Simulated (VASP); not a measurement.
Input for VASP

KPOINTS:
```
Automatic mesh
0
Gamma
5 5 3
0 0 0
```

POSCAR:
```
SnS2
1
    1.8615000000    -3.2242130000     0.0000000000
    1.8615000000     3.2242130000     0.0000000000
    0.0000000000     0.0000000000     6.0180000000
Sn S
1 2
Cartesian
  0.0000000000   0.0000000000   0.0000000000
  0.3333330000   0.6666670000   0.2500000000
  0.6666670000   0.3333330000   0.7500000000
```

### INCAR
```
SYSTEM = SnS2
PREC = Accurate
ENCUT = 400
EDIFF = 1E-6
NELM = 100
ALGO = Normal
LREAL = .FALSE.
LASPH = .TRUE.
ISMEAR = 0
SIGMA = 0.05
GGA = PE
LMAXMIX = 4
LWAVE = .FALSE.
LCHARG = .FALSE.
ISIF = 2
```

POTCAR, in this order: Sn_d S (PBE.64 set). Program: vasp_std.

What VASP printed:

standard output:
```
 POSCAR found type information on POSCAR SnS
 POSCAR found :  2 types and       3 ions
 Reading from existing POTCAR
 Reading from existing POTCAR
 LDA part: xc-table for (Slater+PW92), standard interpolation

 -----------------------------------------------------------------------------
|                                                                             |
|           W    W    AA    RRRRR   N    N  II  N    N   GGGG   !!!           |
|           W    W   A  A   R    R  NN   N  II  NN   N  G    G  !!!           |
|           W    W  A    A  R    R  N N  N  II  N N  N  G       !!!           |
|           W WW W  AAAAAA  RRRRR   N  N N  II  N  N N  G  GGG   !            |
|           WW  WW  A    A  R   R   N   NN  II  N   NN  G    G                |
|           W    W  A    A  R    R  N    N  II  N    N   GGGG   !!!           |
|                                                                             |
|     The distance between some ions is very small. Please check the          |
|     nearest-neighbor list in the OUTCAR file.                               |
|     I HOPE YOU KNOW WHAT YOU ARE DOING!                                     |
|                                                                             |
 -----------------------------------------------------------------------------

 POSCAR, INCAR and KPOINTS ok, starting setup
 WAVECAR not read
 entering main loop
       N       E                     dE             d eps       ncg     rms          rms(c)
DAV:   1     0.888727435956E+03    0.88873E+03   -0.15462E+04  1564   0.210E+03
DAV:   2     0.623119787801E+03   -0.26561E+03   -0.26075E+03  1768   0.535E+02
DAV:   3     0.577293453294E+03   -0.45826E+02   -0.45509E+02  1889   0.182E+02
DAV:   4     0.574226952942E+03   -0.30665E+01   -0.30611E+01  2152   0.501E+01
DAV:   5     0.574099365471E+03   -0.12759E+00   -0.12757E+00  2136   0.902E+00    0.275E+03
DAV:   6     0.598665752129E+03    0.24566E+02   -0.55998E+01  2117   0.650E+01    0.913E+02
DAV:   7     0.601140653045E+03    0.24749E+01   -0.17120E+01  2158   0.359E+01    0.147E+02
DAV:   8     0.601413303252E+03    0.27265E+00   -0.26319E+00  1691   0.146E+01    0.512E+01
DAV:   9     0.601408372735E+03   -0.49305E-02   -0.22088E-01  1936   0.393E+00    0.160E+01
DAV:  10     0.601413911337E+03    0.55386E-02   -0.25044E-02  1917   0.124E+00    0.841E+00
DAV:  11     0.601412078542E+03   -0.18328E-02   -0.67518E-03  1459   0.680E-01    0.385E+00
DAV:  12     0.601411919579E+03   -0.15896E-03   -0.21902E-03  2007   0.383E-01    0.155E+00
DAV:  13     0.601411904338E+03   -0.15241E-04   -0.19536E-04  1741   0.106E-01    0.155E+00
DAV:  14     0.601411850900E+03   -0.53438E-04   -0.96826E-04  1713   0.407E-01    0.110E+00
DAV:  15     0.601411848713E+03   -0.21872E-05   -0.20485E-04  1791   0.120E-01    0.701E-01
DAV:  16     0.601411866787E+03    0.18075E-04   -0.47834E-05  2224   0.926E-02    0.207E-01
DAV:  17     0.601411862623E+03   -0.41639E-05   -0.12718E-05  1633   0.337E-02    0.150E-01
DAV:  18     0.601411860129E+03   -0.24945E-05   -0.39226E-06  1054   0.222E-02    0.140E-01
DAV:  19     0.601411859252E+03   -0.87684E-06   -0.14062E-06  1141   0.166E-02
   1 F= 0.60141186E+03 E0= 0.60141292E+03  d E =-.211873E-02
```

File OUTCAR:
```
------------------------ aborting loop because EDIFF is reached ----------------------------------------
  FORCE on cell =-STRESS in cart. coord.  units (eV):
  Direction    XX          YY          ZZ          XY          YZ          ZX
  --------------------------------------------------------------------------------------
  Total      407.4003056    683.4820378    564.5077324    189.2215567     61.8918236    472.9301881
  in kB     9035.7246615  15158.9368463  12520.2076890   4196.7417866   1372.6977360  10489.1108435
  external PRESSURE =   12238.2897323 kB  Pullay stress =       0.0000000 kB
  volume of cell :       72.24
      direct lattice vectors                 reciprocal lattice vectors
     1.861500000 -3.224213000  0.000000000     0.268600591 -0.155076603  0.000000000
     1.861500000  3.224213000  0.000000000     0.268600591  0.155076603  0.000000000
     0.000000000  0.000000000  6.018000000     0.000000000  0.000000000  0.166168162
  FREE ENERGIE OF THE ION-ELECTRON SYSTEM (eV)
  ---------------------------------------------------
  free  energy   TOTEN  =       601.4118592521 eV

  energy  without entropy=      601.4139779855  energy(sigma->0) =      601.41291862
```
(Selected blocks of OUTCAR.)

### Question
From input and log, find the fault in this run and mend it.

### Answer
The cause: fractional coordinates stand under the word Cartesian. The run ends without an error. Against the sound run, the energy per atom (σ→0) rises by 204.857 eV/atom; the pressure increases by 1225.10 GPa. To mend it, correct POSCAR.
### POSCAR
```
SnS2
1
    1.8615000000    -3.2242130000     0.0000000000
    1.8615000000     3.2242130000     0.0000000000
    0.0000000000     0.0000000000     6.0180000000
Sn S
1 2
Direct
  0.0000000000   0.0000000000   0.0000000000
  0.3333330000   0.6666670000   0.2500000000
  0.6666670000   0.3333330000   0.7500000000
```
The mended run (PBE GGA, plane waves, VASP's PBE PAW potentials (set 64)) converges, and its OSZICAR ends with
```
   1 F= -.13158627E+02 E0= -.13158627E+02  d E =-.156394E-12
```

The compound is SnS2 in the 1T layered structure. The cell was not relaxed at this level.
